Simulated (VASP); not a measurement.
All values below come from HSE06 screened hybrid, VASP's PBE PAW potentials (set 64) (plane waves; VASP).

VASP input:

### KPOINTS_OPT
```
named points and PBE's band edges
10
Reciprocal
  0.000000   0.000000   0.000000 1 ! GAMMA
  0.500000   0.000000   0.000000 1 ! X
  0.000000   0.500000   0.000000 1 ! Z
  0.500000   0.500000   0.000000 1 ! U
  0.000000   0.404760   0.000000 1 ! near an edge
  0.000000   0.380950   0.000000 1 ! near an edge
  0.000000   0.428570   0.000000 1 ! near an edge
  0.428570   0.000000   0.000000 1 ! near an edge
  0.404760   0.000000   0.000000 1 ! near an edge
  0.452380   0.000000   0.000000 1 ! near an edge
```

**INCAR**
```
AEXX = 0.25
ALGO = Normal
EDIFF = 1E-6
ENCUT = 400
GGA = PE
HFSCREEN = 0.2
ISIF = 2
ISMEAR = 0
ISYM = 3
LASPH = .TRUE.
LCHARG = .FALSE.
LHFCALC = .TRUE.
LMAXMIX = 4
LREAL = .FALSE.
LWAVE = .FALSE.
NELM = 60
PREC = Accurate
PRECFOCK = Fast
SIGMA = 0.05
SYSTEM = SnSe
```

### POSCAR
```
SnSe
1
    4.2912320917     0.0000000000     0.0000000000
    0.0000000000     4.4129297603     0.0000000000
    0.0000000000     0.0000000000    20.0251044317
Sn Se
2 2
Direct
  0.7500000000   0.9078834541   0.5692848472
  0.2500000000   0.4078834541   0.4307151528
  0.2500000000   0.4667165459   0.5664330711
  0.7500000000   0.9667165459   0.4335669289
```

### KPOINTS
```
Automatic mesh
0
G
4 4 1
```

POTCAR, in this order: Sn_d Se (PBE.64 set). Program: vasp_std. Read from the step before: WAVECAR.

Output of the run:

**OUTCAR**
```
 ion  position               nearest neighbor table
   1  0.750  0.908  0.569-   4 2.73   3 2.90   3 2.90   3 3.27   3 3.27
   2  0.250  0.408  0.431-   3 2.73   4 2.90   4 2.90   4 3.27   4 3.27
   3  0.250  0.467  0.566-   2 2.73   1 2.90   1 2.90   1 3.27   1 3.27
   4  0.750  0.967  0.434-   1 2.73   2 2.90   2 2.90   2 3.27   2 3.27
  LATTYP: Found a simple orthorhombic cell.
 ALAT       =     4.2912320917
 B/A-ratio  =     1.0283596100
 C/A-ratio  =     4.6665162834
 Subroutine PRICEL returns:
 Original cell was already a primitive cell.
 Subroutine GETGRP returns: Found  4 space group operations
The static configuration has the point symmetry C_1 .
 The point group associated with its full space group is C_2v.
The dynamic configuration has the point symmetry C_1 .
 Subroutine INISYM returns: Found  4 space group operations
 Subroutine IBZKPT returns following result:
 Found      9 irreducible k-points:

 Following reciprocal coordinates:
            Coordinates               Weight
  0.000000  0.000000  0.000000      1.000000
  0.250000  0.000000  0.000000      2.000000
  0.500000  0.000000  0.000000      1.000000
  0.000000  0.250000  0.000000      2.000000
...
```

**OSZICAR**
```
       N       E                     dE             d eps       ncg     rms          rms(c)
DAV:   1    -0.195043568691E+02   -0.19504E+02   -0.10789E+00   464   0.848E+00    0.203E+00
DAV:   2    -0.195187772896E+02   -0.14420E-01   -0.79090E-02   520   0.149E+00    0.135E+00
DAV:   3    -0.195155287842E+02    0.32485E-02   -0.73314E-03   680   0.488E-01    0.815E-01
DAV:   4    -0.195147567198E+02    0.77206E-03   -0.26341E-03   584   0.256E-01    0.473E-01
DAV:   5    -0.195146353840E+02    0.12134E-03   -0.48585E-04   616   0.131E-01    0.267E-01
DAV:   6    -0.195145619797E+02    0.73404E-04   -0.57973E-05   568   0.620E-02    0.147E-01
DAV:   7    -0.195145373714E+02    0.24608E-04   -0.29687E-05   472   0.335E-02    0.778E-02
DAV:   8    -0.195145315538E+02    0.58176E-05   -0.84518E-06   456   0.180E-02    0.415E-02
DAV:   9    -0.195145303728E+02    0.11811E-05   -0.20972E-06   440   0.109E-02    0.228E-02
DAV:  10    -0.195145304965E+02   -0.12374E-06   -0.82861E-07   280   0.692E-03
   1 F= -.19514530E+02 E0= -.19514530E+02  d E =-.138822E-19
       N       E                     dE             ncg
       N       E                     dE             ncg
```

**OUTCAR**
```
------------------------ aborting loop because EDIFF is reached ----------------------------------------
  FORCE on cell =-STRESS in cart. coord.  units (eV):
  Direction    XX          YY          ZZ          XY          YZ          ZX
  --------------------------------------------------------------------------------------
  Total       -1.0115139     -0.9372530     -1.5664343      0.0000000      0.0000000      0.0000000
  in kB       -4.2736469     -3.9598944     -6.6181860      0.0000000      0.0000000      0.0000000
  external PRESSURE =      -4.9505758 kB  Pullay stress =       0.0000000 kB
  volume of cell :      379.21
      direct lattice vectors                 reciprocal lattice vectors
     4.291232092  0.000000000  0.000000000     0.233033306  0.000000000  0.000000000
     0.000000000  4.412929760  0.000000000     0.000000000  0.226606825  0.000000000
     0.000000000  0.000000000 20.025104432     0.000000000  0.000000000  0.049937318
 POSITION                                       TOTAL-FORCE (eV/Angst)
 -----------------------------------------------------------------------------------
      3.21842      4.00643     11.39999         0.000000     -0.088598     -0.240737
      1.07281      1.79996      8.62512         0.000000     -0.088598      0.240737
      1.07281      2.05959     11.34288        -0.000000      0.088598     -0.319600
      3.21842      4.26605      8.68222         0.000000      0.088598      0.319600
 -----------------------------------------------------------------------------------
    total drift:                               -0.000007     -0.000227      0.000008
  FREE ENERGIE OF THE ION-ELECTRON SYSTEM (eV)
  ---------------------------------------------------
  free  energy   TOTEN  =       -19.5145304965 eV

  energy  without entropy=      -19.5145304965  energy(sigma->0) =      -19.51453050

  exchange ACFDT corr.  =         0.00000000  see jH, gK, PRB 81, 115126
```
(Selected blocks of OUTCAR.)

**OUTCAR**
```
 val. band max:       -2.2319092152   @ k =   0.0000   0.5000   0.0000

 cond. band min:      -0.1630716739   @ k =   0.5000   0.0000   0.0000


 Fermi energy:        -1.9153810898

 k-point     1 :       0.0000    0.0000    0.0000
  band No.  band energies     occupation
      1     -25.4075      2.00000
      2     -25.4062      2.00000
      3     -25.3995      2.00000
      4     -25.3994      2.00000
      5     -25.3901      2.00000
      6     -25.3642      2.00000
      7     -25.3564      2.00000
      8     -25.3522      2.00000
      9     -25.3442      2.00000
     10     -25.3398      2.00000
     11     -16.6803      2.00000
     12     -15.5416      2.00000
     13      -8.7907      2.00000
     14      -7.6226      2.00000
     15      -5.7714      2.00000
     16      -5.4141      2.00000
     17      -5.3665      2.00000
     18      -4.0756      2.00000
     19      -4.0417      2.00000
     20      -2.6772      2.00000
     21       0.1044      0.00000
     22       1.8314      0.00000
     23       2.3308      0.00000
     24       2.6056      0.00000

 k-point     2 :       0.2500    0.0000    0.0000
  band No.  band energies     occupation
      1     -25.4103      2.00000
      2     -25.4076      2.00000
      3     -25.3991      2.00000
      4     -25.3954      2.00000
      5     -25.3843      2.00000
      6     -25.3662      2.00000
      7     -25.3562      2.00000
      8     -25.3492      2.00000
      9     -25.3477      2.00000
     10     -25.3403      2.00000
     11     -16.3894      2.00000
     12     -15.5149      2.00000
     13      -9.5441      2.00000
     14      -8.6468      2.00000
     15      -5.5988      2.00000
     16      -5.0393      2.00000
     17      -4.6657      2.00000
     18      -3.8903      2.00000
     19      -2.8952      2.00000
     20      -2.8673      2.00000
     21       0.3890      0.00000
     22       0.6947      0.00000
     23       1.3583      0.00000
     24       1.9586      0.00000
...
```

The cell holds a wide vacuum, so values per volume refer to the whole cell. Unless said otherwise, spin-orbit coupling is left out, though it shifts the bands of the heavy elements here.

The cell is a sheet with vacuum, built from a generated structure. The band edges and Fermi energy printed above come from the 4×4×1 mesh alone, which misses the true edges. With the points of KPOINTS_OPT, the gap is direct, 1.45 eV, at (0, 0.405, 0).
